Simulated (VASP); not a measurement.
Method: PBEsol GGA, VASP's PBE PAW potentials (set 64) (plane waves; VASP).

Gaps are without spin-orbit coupling.

Task: Order these relaxed crystals by band gap, smallest first: PbI2, P6_3mc (186); CaCl2, Pnnm (58); SrZn2As2, P-3m1 (164); K2S, Fm-3m (225).

Result: SrZn2As2, P-3m1 (164) (0.31 eV), PbI2, P6_3mc (186) (2.16 eV), K2S, Fm-3m (225) (2.35 eV), CaCl2, Pnnm (58) (5.34 eV)
